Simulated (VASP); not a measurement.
# ThGe (Pm-3m) in VASP: notebook

One crystal, ThGe, is run at these levels: PBE; tasks: single point.

Program: VASP 6.6.1. These are calculated values, not measurements. Logs are shortened: lines on timing, memory, paths and dates and some standing lists are left out, and cuts for length are marked.

**1. Starting point**

Symmetry: Pm-3m, No. 221, cubic system. Conventional cell: a = 3.782 Å, b = 3.782 Å, c = 3.782 Å, α = 90.00°, β = 90.00°, γ = 90.00°. Th (site symmetry m-3m) is surrounded by 8 Ge at 3.28 Å. Around Ge (site symmetry m-3m) lie 8 Th at 3.28 Å.

The cell comes from a database or a generator and needn't be the stable form of this composition.

**2. Single point, PBE**

INCAR

```
SYSTEM = ThGe
  PREC = Accurate
  ENCUT = 520
  EDIFF = 1E-6
  ISMEAR = 0
  SIGMA = 0.05
  LREAL = .FALSE.
  LASPH = .TRUE.
  NELM = 100
  ALGO = Fast
  ISIF = 2
  LWAVE = .FALSE.
  LCHARG = .TRUE.
  GGA = PE
  LELF = .TRUE.
  LVHAR = .TRUE.
  NBANDS = 20
```

KPOINTS

```
Automatic mesh
0
G
  10 10 10
  0 0 0
```

POSCAR

```
ThGe
1.0
    3.7820016833      0.0000000000      0.0000000000
    0.0000000000      3.7820016833      0.0000000000
    0.0000000000      0.0000000000      3.7820016833
Th Ge
1 1
Direct
    0.0000000000      0.0000000000      0.0000000000
    0.5000000000      0.5000000000      0.5000000000
```

Potentials or basis: VASP PAW PBE potentials, release 64 (Th, Ge_d).

Run with:

```console
> cat potpaw_PBE.64/Th/POTCAR potpaw_PBE.64/Ge_d/POTCAR > POTCAR
> mpirun -np 1 vasp_std > vasp.out
```

OUTCAR:

```text
SYSTEM = ThGe
   PREC = Accurate
   ENCUT = 520
   EDIFF = 1E-6
   ISMEAR = 0
   LREAL = .FALSE.
   LASPH = .TRUE.
   NELM = 100
   ISIF = 2
   GGA = PE

 ion  position               nearest neighbor table
   1  0.000  0.000  0.000-   2 3.28   2 3.28   2 3.28   2 3.28   2 3.28   2 3.28   2 3.28   2 3.28

   2  0.500  0.500  0.500-   1 3.28   1 3.28   1 3.28   1 3.28   1 3.28   1 3.28   1 3.28   1 3.28

  LATTYP: Found a simple cubic cell.
 ALAT       =     3.7820016833

  Lattice vectors:

 A1 = (   3.7820016833,   0.0000000000,   0.0000000000)
 A2 = (   0.0000000000,   3.7820016833,   0.0000000000)
 A3 = (   0.0000000000,   0.0000000000,   3.7820016833)

Analysis of symmetry for initial positions (statically):
=====================================================================
 Subroutine PRICEL returns:
 Original cell was already a primitive cell.

 Routine SETGRP: Setting up the symmetry group for a
 simple cubic supercell.

 Subroutine GETGRP returns: Found 48 space group operations
 (whereof 48 operations were pure point group operations)
 out of a pool of 48 trial point group operations.

The static configuration has the point symmetry O_h .

Analysis of symmetry for dynamics (positions and initial velocities):
=====================================================================
 Subroutine PRICEL returns:
 Original cell was already a primitive cell.

 Routine SETGRP: Setting up the symmetry group for a
 simple cubic supercell.

 Subroutine GETGRP returns: Found 48 space group operations
 (whereof 48 operations were pure point group operations)
 out of a pool of 48 trial point group operations.

The dynamic configuration has the point symmetry O_h .

 Subroutine INISYM returns: Found 48 space group operations
 (whereof 48 operations are pure point group operations),
 and found     1 'primitive' translations

----------------------------------------------------------------------------------------

                                     Primitive cell

  volume of cell :      54.0960

  direct lattice vectors                    reciprocal lattice vectors
     3.782001683  0.000000000  0.000000000     0.264410247  0.000000000  0.000000000
     0.000000000  3.782001683  0.000000000     0.000000000  0.264410247  0.000000000
     0.000000000  0.000000000  3.782001683     0.000000000  0.000000000  0.264410247

  length of vectors
     3.782001683  3.782001683  3.782001683     0.264410247  0.264410247  0.264410247

  position of ions in fractional coordinates (direct lattice)
     0.000000000  0.000000000  0.000000000
     0.500000000  0.500000000  0.500000000

  ion indices of the primitive-cell ions
   primitive index   ion index
                 1           1
                 2           2

----------------------------------------------------------------------------------------

 KPOINTS: Automatic mesh

Automatic generation of k-mesh.
 Grid dimensions read from file:
 generate k-points for:   10   10   10

 Generating k-lattice:

  Cartesian coordinates                     Fractional coordinates (reciprocal lattice)
     0.026441025  0.000000000  0.000000000     0.100000000  0.000000000  0.000000000
     0.000000000  0.026441025  0.000000000     0.000000000  0.100000000  0.000000000
     0.000000000  0.000000000  0.026441025     0.000000000  0.000000000  0.100000000

  Length of vectors
     0.026441025  0.026441025  0.026441025

  Shift w.r.t. Gamma in fractional coordinates (k-lattice)
     0.000000000  0.000000000  0.000000000

 Subroutine IBZKPT returns following result:
 ===========================================

 Found     56 irreducible k-points:

 Following reciprocal coordinates:
            Coordinates               Weight
  0.000000  0.000000  0.000000      1.000000
  0.100000  0.000000  0.000000      6.000000
  0.200000  0.000000  0.000000      6.000000
  0.300000  0.000000  0.000000      6.000000
  0.400000  0.000000  0.000000      6.000000
  0.500000  0.000000  0.000000      3.000000
[... 16 lines left out ...]
  0.200000  0.100000  0.100000     24.000000
  0.300000  0.100000  0.100000     24.000000
 [... further k-points ...]
   k-points           NKPTS =     56   k-points in BZ     NKDIM =     56   number of bands    NBANDS=     20
   number of dos      NEDOS =    301   number of ions     NIONS =      2
   total plane-waves  NPLWV =  21952
   dimension x,y,z NGX =    28 NGY =   28 NGZ =   28
   dimension x,y,z NGXF=    56 NGYF=   56 NGZF=   56
   ions per type =               1   1
   NGX,Y,Z   is equivalent  to a cutoff of  12.31, 12.31, 12.31 a.u.
   NGXF,Y,Z  is equivalent  to a cutoff of  24.62, 24.62, 24.62 a.u.
 SYSTEM =  ThGe
   PREC   = accura    normal or accurate (medium, high low for compatibility)
   ISTART =      0    job   : 0-new  1-cont  2-samecut
   ICHARG =      2    charge: 1-file 2-atom 10-const
   ISPIN  =      1    spin polarized calculation?
   LNONCOLLINEAR =      F non collinear calculations
   LSORBIT =      F    spin-orbit coupling
   LASPH  =      T    aspherical Exc in radial PAW
   ENCUT  =  520.0 eV  38.22 Ry    6.18 a.u.   7.03  7.03  7.03*2*pi/ulx,y,z
   NELM   =    100;   NELMIN=  2; NELMDL= -5     # of ELM steps
   EDIFF  = 0.1E-05   stopping-criterion for ELM
   LREAL  =      F    real-space projection
   EDIFFG = 0.1E-04   stopping-criterion for IOM
   NSW    =      0    number of steps for IOM
   IBRION =     -1    ionic relax: 0-MD 1-quasi-New 2-CG
   NFREE  =      0    steps in history (QN), initial steepest desc. (CG)
   ISIF   =      2    stress and relaxation
   ISYM   =      2    0-nonsym 1-usesym 2-fastsym
   POTIM  = 0.5000    time-step for ionic-motion
   TEBEG  =    0.0;   TEEND  =   0.0 temperature during run
   PSTRESS=    0.0 pullay stress
   NELECT =      26.0000    total number of electrons
   NUPDOWN=      -1.0000    fix difference up-down
   EMIN   =  10.00;   EMAX   =-10.00  energy-range for DOS
   EFERMI =   0.00;   METHOD = LEGACY
   ISMEAR =     0;   SIGMA  =   0.05  broadening in eV -4-tet -1-fermi 0-gaus
   EFERMI_NEDOS =   21; number of points for ismear=-14 and -15
   IALGO  =     68    algorithm
   IMIX   =      4    mixing-type and parameters
     AMIX     =   0.40;   BMIX     =  1.00
     AMIX_MAG =   1.60;   BMIX_MAG =  1.00
  volume/ion in A,a.u.               =      27.05       182.53
  Fermi-wavevector in a.u.,A,eV,Ry     =   1.282363  2.423314 22.374158  1.644454
  Thomas-Fermi vector in A             =   2.414679
   LORBIT       =      0    0 simple, 1 ext, 2 COOP (PROOUT), +10 PAW based schemes
   GGA     = PE    functional components
   LHFCALC =     F    Hartree Fock is set to
   AEXX    =    0.0000 exact exchange contribution
   IVDW    =     0    specifies the selected vdW correction
   LEPSILON=     F    determine dielectric tensor
   LRPA    =     F    only Hartree local field effects (RPA)
 non-spin polarized calculation
 RMM-DIIS sequential band-by-band and
 Gauss-broadening in eV      SIGMA  =   0.05
  energy-cutoff  :      520.00
  volume of cell :       54.10
 maximum number of plane-waves:      1472
   NGX = 15   NGY = 15   NGZ = 15

 number of electron      25.9999966 magnetization

 Free energy of the ion-electron system (eV)
  ---------------------------------------------------
  ext. energy  EPLUGINS =         0.00000000
  ---------------------------------------------------
  free energy    TOTEN  =       -12.90469223 eV

  energy without entropy =      -12.90175618  energy(sigma->0) =      -12.90322421

 E-fermi :   6.7252     XC(G=0): -10.7475

 val. band max:        6.7192403629   @ k =   0.5000   0.5000   0.1000
 cond. band min:       6.7314112073   @ k =   0.3000   0.2000   0.0000
 fundamental gap:      0.0121708444
 Fermi energy:         6.7252209224

 k-point     1 :       0.0000    0.0000    0.0000
  band No.  band energies     occupation
      1     -33.1618      2.00000
      2     -17.0690      2.00000
      3     -17.0690      2.00000
      4     -17.0690      2.00000
      5     -17.0646      2.00000
      6     -17.0646      2.00000
[... 12 lines left out ...]
     19       9.0819      0.00000
     20      10.4141      0.00000

 k-point     2 :       0.1000    0.0000    0.0000
  band No.  band energies     occupation
      1     -33.1581      2.00000
      2     -17.0695      2.00000
      3     -17.0695      2.00000
      4     -17.0689      2.00000
      5     -17.0645      2.00000
      6     -17.0636      2.00000
[... 12 lines left out ...]
     19       9.0569      0.00000
     20      10.1533      0.00000

 k-point     3 :       0.2000    0.0000    0.0000
  band No.  band energies     occupation
      1     -33.1486      2.00000
      2     -17.0711      2.00000
      3     -17.0711      2.00000
      4     -17.0689      2.00000
      5     -17.0644      2.00000
      6     -17.0612      2.00000
[... 12 lines left out ...]
     19       8.9937      0.00000
     20       9.6989      0.00000

 k-point     4 :       0.3000    0.0000    0.0000
  band No.  band energies     occupation
      1     -33.1367      2.00000
      2     -17.0729      2.00000
      3     -17.0729      2.00000
      4     -17.0688      2.00000
      5     -17.0642      2.00000
      6     -17.0582      2.00000
[... 12 lines left out ...]
     19       8.9242      0.00000
     20       9.4545      0.00000

 k-point     5 :       0.4000    0.0000    0.0000
  band No.  band energies     occupation
      1     -33.1271      2.00000
      2     -17.0744      2.00000
      3     -17.0744      2.00000
      4     -17.0687      2.00000
      5     -17.0641      2.00000
      6     -17.0558      2.00000
[... 12 lines left out ...]
     19       8.8730      0.00000
     20       9.3730      0.00000

 k-point     6 :       0.5000    0.0000    0.0000
  band No.  band energies     occupation
      1     -33.1234      2.00000
      2     -17.0750      2.00000
      3     -17.0750      2.00000
      4     -17.0687      2.00000
      5     -17.0640      2.00000
      6     -17.0549      2.00000
[... 12 lines left out ...]
     19       8.8544      0.00000
     20       9.3550      0.00000

 k-point     7 :       0.1000    0.1000    0.0000
  band No.  band energies     occupation
      1     -33.1545      2.00000
      2     -17.0701      2.00000
      3     -17.0697      2.00000
      4     -17.0693      2.00000
      5     -17.0640      2.00000
      6     -17.0631      2.00000
[... 12 lines left out ...]
     19       9.0303      0.00000
     20       9.9587      0.00000
[... 277 lines left out ...]
 k-point    20 :       0.5000    0.4000    0.0000
  band No.  band energies     occupation
      1     -33.0899      2.00000
      2     -17.0742      2.00000
      3     -17.0724      2.00000
      4     -17.0718      2.00000
      5     -17.0592      2.00000
      6     -17.0493      2.00000
[... 12 lines left out ...]
     19       9.2113      0.00000
     20       9.8534      0.00000

 k-point    21 :       0.5000    0.5000    0.0000
  band No.  band energies     occupation
      1     -33.0864      2.00000
      2     -17.0741      2.00000
      3     -17.0721      2.00000
      4     -17.0721      2.00000
      5     -17.0589      2.00000
      6     -17.0485      2.00000
[... 12 lines left out ...]
     19       9.2485      0.00000
     20       9.6863      0.00000

 k-point    22 :       0.1000    0.1000    0.1000
  band No.  band energies     occupation
      1     -33.1509      2.00000
      2     -17.0702      2.00000
      3     -17.0699      2.00000
      4     -17.0699      2.00000
      5     -17.0631      2.00000
      6     -17.0631      2.00000
[... 12 lines left out ...]
     19       8.9953      0.00000
     20      10.0882      0.00000

 k-point    23 :       0.2000    0.1000    0.1000
  band No.  band energies     occupation
      1     -33.1414      2.00000
      2     -17.0715      2.00000
      3     -17.0712      2.00000
      4     -17.0698      2.00000
      5     -17.0629      2.00000
      6     -17.0606      2.00000
[... 12 lines left out ...]
     19       8.9266      0.00000
     20       9.6640      0.00000

 k-point    24 :       0.3000    0.1000    0.1000
  band No.  band energies     occupation
      1     -33.1296      2.00000
      2     -17.0734      2.00000
      3     -17.0725      2.00000
      4     -17.0696      2.00000
      5     -17.0627      2.00000
      6     -17.0576      2.00000
[... 12 lines left out ...]
     19       8.8791      0.00000
     20       9.4366      0.00000

 [... further k-points ...]

------------------------ aborting loop because EDIFF is reached ----------------------------------------

  FORCE on cell =-STRESS in cart. coord.  units (eV):
  Direction    XX          YY          ZZ          XY          YZ          ZX
  --------------------------------------------------------------------------------------
  -------------------------------------------------------------------------------------
  Total       -1.9394829     -1.9394829     -1.9394829     -0.0000000     -0.0000000     -0.0000000
  in kB      -57.4422437    -57.4422437    -57.4422437     -0.0000000     -0.0000000     -0.0000000
  external PRESSURE =     -57.4422437 kB  Pullay stress =       0.0000000 kB

 VOLUME and BASIS-vectors are now :
 -----------------------------------------------------------------------------
  energy-cutoff  :      520.00
  volume of cell :       54.10
      direct lattice vectors                 reciprocal lattice vectors
     3.782001683  0.000000000  0.000000000     0.264410247  0.000000000  0.000000000
     0.000000000  3.782001683  0.000000000     0.000000000  0.264410247  0.000000000
     0.000000000  0.000000000  3.782001683     0.000000000  0.000000000  0.264410247

 POSITION                                       TOTAL-FORCE (eV/Angst)
 -----------------------------------------------------------------------------------
      0.00000      0.00000      0.00000         0.000000      0.000000      0.000000
      1.89100      1.89100      1.89100         0.000000      0.000000      0.000000
 -----------------------------------------------------------------------------------
    total drift:                                0.000000      0.000000      0.000000

  FREE ENERGIE OF THE ION-ELECTRON SYSTEM (eV)
  ---------------------------------------------------
  free  energy   TOTEN  =       -12.9046922337 eV

  energy  without entropy=      -12.9017561776  energy(sigma->0) =      -12.90322421
```

Wall time 3.8 min (1 thread of Intel Xeon Platinum 8259CL at 2.50GHz (Skylake/Cascade Lake), shared host); peak memory 0.22 GiB.

What came out:

```
Free energy            : -12.9047 eV
Pressure               : -5.7 GPa
Band gap on the k mesh : none (metal or under the smearing width)
```

Levels at points of the mesh, in eV from the Fermi level:
| k point | band 11 | band 12 | band 13 | band 14 | band 15 | band 16 |
| --- | --- | --- | --- | --- | --- | --- |
| (0.00, 0.00, 0.00) | -1.32 | -1.32 | 0.54 | 0.54 | 0.54 | 1.83 |
| (0.50, 0.00, 0.00) | -4.46 | -0.48 | -0.46 | -0.46 | 0.99 | 1.59 |
| (0.50, 0.50, 0.00) | -1.41 | -1.41 | -0.95 | 0.57 | 1.72 | 1.72 |
| (0.50, 0.50, 0.50) | -3.65 | -3.65 | -3.65 | 1.87 | 1.87 | 1.87 |

Caveat: spin-orbit coupling is left out, which moves the levels of the heavy elements.

**3. Single point, PBE**

This run uses another cell than the first one, of 27.48 Å³/atom, 1.016 times its volume.

INCAR

```
SYSTEM = ThGe
ALGO = Fast
EDIFF = 1E-6
ENCUT = 520
GGA = PE
ISIF = 2
ISMEAR = 0
LASPH = .TRUE.
LCHARG = .TRUE.
LELF = .TRUE.
LREAL = .FALSE.
LVHAR = .TRUE.
LWAVE = .FALSE.
NBANDS = 20
NELM = 100
PREC = Accurate
SIGMA = 0.05
```

KPOINTS

```
k-points
0
G
  10 10 10
  0 0 0
```

POSCAR

```
ThGe
1.0
    3.8022092404      0.0000000000      0.0000000000
    0.0000000000      3.8022092404      0.0000000000
    0.0000000000      0.0000000000      3.8022092404
Th Ge
1 1
Direct
    0.0000000000      0.0000000000      0.0000000000
    0.5000000000      0.5000000000      0.5000000000
```

Potentials or basis: VASP PAW PBE potentials, release 64 (Th, Ge_d).

Run with:

```console
> cat potpaw_PBE.64/Th/POTCAR potpaw_PBE.64/Ge_d/POTCAR > POTCAR
> mpirun -np 1 vasp_std > vasp.out
```

Run time: 4 min. Hardware: 1 thread of Intel Xeon Platinum 8259CL at 2.50GHz (Skylake/Cascade Lake), shared host; peak memory 0.22 GiB.

The run converged. Its results:

```
Free energy            : -12.8710 eV
Pressure               : -6.7 GPa
Band gap on the k mesh : none (metal or under the smearing width)
```

Levels at points of the mesh, in eV from the Fermi level:
```
           k point  band 11  band 12  band 13  band 14  band 15  band 16
(0.00, 0.00, 0.00)    -1.28    -1.28     0.52     0.52     0.52     1.79
(0.50, 0.00, 0.00)    -4.41    -0.47    -0.45    -0.45     0.99     1.56
(0.50, 0.50, 0.00)    -1.41    -1.41    -0.95     0.56     1.68     1.68
(0.50, 0.50, 0.50)    -3.58    -3.58    -3.58     1.82     1.82     1.82
```

Caveat: spin-orbit coupling is left out, which moves the levels of the heavy elements.
